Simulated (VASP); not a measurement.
# SbAs (Fm-3m) in VASP: notebook

One crystal, SbAs, is run at these levels: PBE; tasks: single point, relaxation of cell and atoms.

Program: VASP 6.6.1. These are calculated values, not measurements. Logs are shortened: lines on timing, memory, paths and dates and some standing lists are left out, and cuts for length are marked.

## Step 1: The undisturbed crystal

Symmetry: Fm-3m, No. 225, cubic system. Conventional cell: a = 5.850 Å, b = 5.850 Å, c = 5.850 Å, α = 90.00°, β = 90.00°, γ = 90.00°. As (site symmetry m-3m) is surrounded by 6 Sb at 2.93 Å. Around Sb (site symmetry m-3m) lie 6 As at 2.93 Å.

Measurements of this composition are mostly on another form, of space group No. 160.

## Step 2: Single point, PBE (cell and atoms relaxed from a first guess)

INCAR

```
PREC = Accurate
ENCUT = 520
EDIFF = 1E-7
ISMEAR = -1
SIGMA = 0.03
LREAL = F
LASPH = T
NELM = 100
ALGO = Normal
ISIF = 2
LWAVE = F
LCHARG = F
GGA = PE
NBANDS = 12
```

KPOINTS

```
regular mesh
0
Gamma
  13 13 13
```

POSCAR

```
SbAs
1.0
    0.0000000000      2.9250204633      2.9250204633
    2.9250204633      0.0000000000      2.9250204633
    2.9250204633      2.9250204633      0.0000000000
As Sb
1 1
Direct
    0.0000000000      0.0000000000      0.0000000000
    0.5000000000      0.5000000000      0.5000000000
```

Potentials or basis: VASP PAW PBE potentials, release 64 (As, Sb).

The run is started by

```console
> cat potpaw_PBE.64/As/POTCAR potpaw_PBE.64/Sb/POTCAR > POTCAR
> mpirun -np 1 vasp_std > vasp.out
```

OUTCAR:

```text
PREC = Accurate
   ENCUT = 520
   EDIFF = 1E-7
   ISMEAR = -1
   LREAL = F
   LASPH = T
   NELM = 100
   ISIF = 2
   GGA = PE

 ion  position               nearest neighbor table
   1  0.000  0.000  0.000-   2 2.93   2 2.93   2 2.93   2 2.93   2 2.93   2 2.93
   2  0.500  0.500  0.500-   1 2.93   1 2.93   1 2.93   1 2.93   1 2.93   1 2.93

  LATTYP: Found a face centered cubic cell.
 ALAT       =     5.8500409266

  Lattice vectors:

 A1 = (   0.0000000000,   2.9250204633,   2.9250204633)
 A2 = (   2.9250204633,   0.0000000000,   2.9250204633)
 A3 = (   2.9250204633,   2.9250204633,   0.0000000000)

Analysis of symmetry for initial positions (statically):
=====================================================================
 Subroutine PRICEL returns:
 Original cell was already a primitive cell.

 Routine SETGRP: Setting up the symmetry group for a
 face centered cubic supercell.

 Subroutine GETGRP returns: Found 48 space group operations
 (whereof 48 operations were pure point group operations)
 out of a pool of 48 trial point group operations.

The static configuration has the point symmetry O_h .

Analysis of symmetry for dynamics (positions and initial velocities):
=====================================================================
 Subroutine PRICEL returns:
 Original cell was already a primitive cell.

 Routine SETGRP: Setting up the symmetry group for a
 face centered cubic supercell.

 Subroutine GETGRP returns: Found 48 space group operations
 (whereof 48 operations were pure point group operations)
 out of a pool of 48 trial point group operations.

The dynamic configuration has the point symmetry O_h .

 Subroutine INISYM returns: Found 48 space group operations
 (whereof 48 operations are pure point group operations),
 and found     1 'primitive' translations

----------------------------------------------------------------------------------------

                                     Primitive cell

  volume of cell :      50.0515

  direct lattice vectors                    reciprocal lattice vectors
     0.000000000  2.925020463  2.925020463    -0.170938975  0.170938975  0.170938975
     2.925020463  0.000000000  2.925020463     0.170938975 -0.170938975  0.170938975
     2.925020463  2.925020463  0.000000000     0.170938975  0.170938975 -0.170938975

  length of vectors
     4.136603609  4.136603609  4.136603609     0.296074990  0.296074990  0.296074990

  position of ions in fractional coordinates (direct lattice)
     0.000000000  0.000000000  0.000000000
     0.500000000  0.500000000  0.500000000

  ion indices of the primitive-cell ions
   primitive index   ion index
                 1           1
                 2           2

----------------------------------------------------------------------------------------

 KPOINTS: regular mesh

Automatic generation of k-mesh.
 Grid dimensions read from file:
 generate k-points for:   13   13   13

 Generating k-lattice:

  Cartesian coordinates                     Fractional coordinates (reciprocal lattice)
    -0.013149152  0.013149152  0.013149152     0.076923077  0.000000000  0.000000000
     0.013149152 -0.013149152  0.013149152     0.000000000  0.076923077  0.000000000
     0.013149152  0.013149152 -0.013149152     0.000000000  0.000000000  0.076923077

  Length of vectors
     0.022774999  0.022774999  0.022774999

  Shift w.r.t. Gamma in fractional coordinates (k-lattice)
     0.000000000  0.000000000  0.000000000

 Subroutine IBZKPT returns following result:
 ===========================================

 Found     84 irreducible k-points:

 Following reciprocal coordinates:
            Coordinates               Weight
  0.000000  0.000000  0.000000      1.000000
  0.076923  0.000000  0.000000      8.000000
  0.153846  0.000000  0.000000      8.000000
  0.230769  0.000000  0.000000      8.000000
  0.307692  0.000000  0.000000      8.000000
  0.384615  0.000000  0.000000      8.000000
[... 16 lines left out ...]
  0.384615  0.153846  0.000000     24.000000
  0.461538  0.153846  0.000000     24.000000
 [... further k-points ...]
   k-points           NKPTS =     84   k-points in BZ     NKDIM =     84   number of bands    NBANDS=     12
   number of dos      NEDOS =    301   number of ions     NIONS =      2
   total plane-waves  NPLWV =  32768
   dimension x,y,z NGX =    32 NGY =   32 NGZ =   32
   dimension x,y,z NGXF=    64 NGYF=   64 NGZF=   64
   ions per type =               1   1
   NGX,Y,Z   is equivalent  to a cutoff of  12.86, 12.86, 12.86 a.u.
   NGXF,Y,Z  is equivalent  to a cutoff of  25.72, 25.72, 25.72 a.u.
 SYSTEM =  unknown system
   PREC   = accura    normal or accurate (medium, high low for compatibility)
   ISTART =      0    job   : 0-new  1-cont  2-samecut
   ICHARG =      2    charge: 1-file 2-atom 10-const
   ISPIN  =      1    spin polarized calculation?
   LNONCOLLINEAR =      F non collinear calculations
   LSORBIT =      F    spin-orbit coupling
   LASPH  =      T    aspherical Exc in radial PAW
   ENCUT  =  520.0 eV  38.22 Ry    6.18 a.u.   7.69  7.69  7.69*2*pi/ulx,y,z
   NELM   =    100;   NELMIN=  2; NELMDL= -5     # of ELM steps
   EDIFF  = 0.1E-06   stopping-criterion for ELM
   LREAL  =      F    real-space projection
   EDIFFG = 0.1E-05   stopping-criterion for IOM
   NSW    =      0    number of steps for IOM
   IBRION =     -1    ionic relax: 0-MD 1-quasi-New 2-CG
   NFREE  =      0    steps in history (QN), initial steepest desc. (CG)
   ISIF   =      2    stress and relaxation
   ISYM   =      2    0-nonsym 1-usesym 2-fastsym
   POTIM  = 0.5000    time-step for ionic-motion
   TEBEG  =    0.0;   TEEND  =   0.0 temperature during run
   PSTRESS=    0.0 pullay stress
   NELECT =      10.0000    total number of electrons
   NUPDOWN=      -1.0000    fix difference up-down
   EMIN   =  10.00;   EMAX   =-10.00  energy-range for DOS
   EFERMI =   0.00;   METHOD = LEGACY
   ISMEAR =    -1;   SIGMA  =   0.03  broadening in eV -4-tet -1-fermi 0-gaus
   EFERMI_NEDOS =   21; number of points for ismear=-14 and -15
   IALGO  =     38    algorithm
   IMIX   =      4    mixing-type and parameters
     AMIX     =   0.40;   BMIX     =  1.00
     AMIX_MAG =   1.60;   BMIX_MAG =  1.00
  volume/ion in A,a.u.               =      25.03       168.88
  Fermi-wavevector in a.u.,A,eV,Ry     =   0.957053  1.808568 12.462259  0.915950
  Thomas-Fermi vector in A             =   2.086036
   LORBIT       =      0    0 simple, 1 ext, 2 COOP (PROOUT), +10 PAW based schemes
   GGA     = PE    functional components
   LHFCALC =     F    Hartree Fock is set to
   AEXX    =    0.0000 exact exchange contribution
   IVDW    =     0    specifies the selected vdW correction
   LEPSILON=     F    determine dielectric tensor
   LRPA    =     F    only Hartree local field effects (RPA)
 non-spin polarized calculation
  energy-cutoff  :      520.00
  volume of cell :       50.05
 maximum number of plane-waves:      1369
   NGX = 15   NGY = 15   NGZ = 15

 number of electron      10.0000000 magnetization

 number of electron       9.9999999 magnetization

 Free energy of the ion-electron system (eV)
  ---------------------------------------------------
  ext. energy  EPLUGINS =         0.00000000
  ---------------------------------------------------
  free energy    TOTEN  =        -8.71142140 eV

  energy without entropy =       -8.70894102  energy(sigma->0) =       -8.71018121

 E-fermi :   6.5948     XC(G=0):  -9.9231

 val. band max:        6.5794709383   @ k =   0.2308   0.1538   0.0769
 cond. band min:       6.6062932662   @ k =  -0.3077   0.0769   0.0000
 fundamental gap:      0.0268223280
 Fermi energy:         6.5947531151

 k-point     1 :       0.0000    0.0000    0.0000
  band No.  band energies     occupation
      1      -6.9291      2.00000
      2       1.5751      2.00000
      3       4.8219      2.00000
      4       4.8219      2.00000
      5       4.8219      2.00000
      6      10.2375      0.00000
      7      10.2375      0.00000
      8      10.2375      0.00000
      9      11.9201      0.00000
     10      11.9201      0.00000
     11      11.9201      0.00000
     12      14.2006      0.00000

 k-point     2 :       0.0769    0.0000    0.0000
  band No.  band energies     occupation
      1      -6.8599      2.00000
      2       1.2436      2.00000
      3       4.8332      2.00000
      4       4.8332      2.00000
      5       5.0194      2.00000
      6       9.8914      0.00000
      7       9.8914      0.00000
      8       9.9690      0.00000
      9      11.8636      0.00000
     10      12.0625      0.00000
     11      12.0625      0.00000
     12      14.6565      0.00000

 k-point     3 :       0.1538    0.0000    0.0000
  band No.  band energies     occupation
      1      -6.6530      2.00000
      2       0.4561      2.00000
      3       4.8736      2.00000
      4       4.8736      2.00000
      5       5.4111      2.00000
      6       9.1457      0.00000
      7       9.1457      0.00000
      8       9.3675      0.00000
      9      11.8992      0.00000
     10      12.4720      0.00000
     11      12.4720      0.00000
     12      15.7393      0.00000

 k-point     4 :       0.2308    0.0000    0.0000
  band No.  band energies     occupation
      1      -6.3119      2.00000
      2      -0.5169      2.00000
      3       4.9588      2.00000
      4       4.9588      2.00000
      5       5.7627      2.00000
      6       8.3251      0.00000
      7       8.3251      0.00000
      8       8.6968      0.00000
      9      12.2545      0.00000
     10      13.1261      0.00000
     11      13.1261      0.00000
     12      17.1193      0.00000

 k-point     5 :       0.3077    0.0000    0.0000
  band No.  band energies     occupation
      1      -5.8444      2.00000
      2      -1.5302      2.00000
      3       5.1064      2.00000
      4       5.1064      2.00000
      5       6.0200      2.00000
      6       7.5588      0.00000
      7       7.5588      0.00000
      8       8.0817      0.00000
      9      12.9732      0.00000
     10      14.0015      0.00000
     11      14.0015      0.00000
     12      18.6485      0.00000
[... 228 lines left out ...]
      1      -6.3176      2.00000
      2      -0.1128      2.00000
      3       4.0370      2.00000
      4       4.1020      2.00000
      5       5.9823      2.00000
      6       7.5992      0.00000
      7      10.3289      0.00000
      8      10.3337      0.00000
      9      10.6656      0.00000
     10      13.9329      0.00000
     11      14.0117      0.00000
     12      15.1310      0.00000

 k-point    22 :       0.3077    0.1538    0.0000
  band No.  band energies     occupation
      1      -5.9433      2.00000
      2      -0.9000      2.00000
      3       3.9565      2.00000
      4       4.1336      2.00000
      5       5.1586      2.00000
      6       8.1542      0.00000
      7       9.7488      0.00000
      8       9.9590      0.00000
      9      10.8878      0.00000
     10      14.6360      0.00000
     11      14.8743      0.00000
     12      16.3584      0.00000

 k-point    23 :       0.3846    0.1538    0.0000
  band No.  band energies     occupation
      1      -5.4538      2.00000
      2      -1.7811      2.00000
      3       4.0001      2.00000
      4       4.1113      2.00000
      5       4.6249      2.00000
      6       8.5258      0.00000
      7       9.0724      0.00000
      8       9.5603      0.00000
      9      11.5007      0.00000
     10      15.5232      0.00000
     11      15.9145      0.00000
     12      17.7598      0.00000

 k-point    24 :       0.4615    0.1538    0.0000
  band No.  band energies     occupation
      1      -4.8862      2.00000
      2      -2.6314      2.00000
      3       3.7097      2.00000
      4       4.1749      2.00000
      5       4.7040      2.00000
      6       8.4184      0.00000
      7       8.5539      0.00000
      8       9.4513      0.00000
      9      12.4471      0.00000
     10      16.3812      0.00000
     11      17.0255      0.00000
     12      17.1024      0.00000

 [... further k-points ...]
[... 5 lines left out ...]
  --------------------------------------------------------------------------------------
  -------------------------------------------------------------------------------------
  Total        0.0015755      0.0015755      0.0015755      0.0000000      0.0000000      0.0000000
  in kB        0.0504313      0.0504313      0.0504313      0.0000000      0.0000000      0.0000000
  external PRESSURE =       0.0504313 kB  Pullay stress =       0.0000000 kB

 VOLUME and BASIS-vectors are now :
 -----------------------------------------------------------------------------
  energy-cutoff  :      520.00
  volume of cell :       50.05
      direct lattice vectors                 reciprocal lattice vectors
     0.000000000  2.925020463  2.925020463    -0.170938975  0.170938975  0.170938975
     2.925020463  0.000000000  2.925020463     0.170938975 -0.170938975  0.170938975
     2.925020463  2.925020463  0.000000000     0.170938975  0.170938975 -0.170938975

 POSITION                                       TOTAL-FORCE (eV/Angst)
 -----------------------------------------------------------------------------------
      0.00000      0.00000      0.00000        -0.000000      0.000000     -0.000000
      2.92502      2.92502      2.92502         0.000000      0.000000      0.000000
 -----------------------------------------------------------------------------------
    total drift:                                0.000000     -0.000000     -0.000000

  FREE ENERGIE OF THE ION-ELECTRON SYSTEM (eV)
  ---------------------------------------------------
  free  energy   TOTEN  =        -8.7114213987 eV

  energy  without entropy=       -8.7089410222  energy(sigma->0) =       -8.71018121
```

It took 28 s on 1 thread of AMD EPYC 9R45 (Zen 5), shared host; peak memory 0.18 GiB.

What came out:

```
Free energy            : -8.7114 eV
Pressure               : 0.0 GPa
Band gap on the k mesh : none (metal or under the smearing width)
```

Levels at points of the mesh, in eV from the Fermi level:
```
           k point  band 1  band 2  band 3  band 4  band 5  band 6  band 7  band 8  band 9  band 10
(0.00, 0.00, 0.00)  -13.52   -5.02   -1.77   -1.77   -1.77    3.64    3.64    3.64    5.33     5.33
```

[end of part 1 of 2]
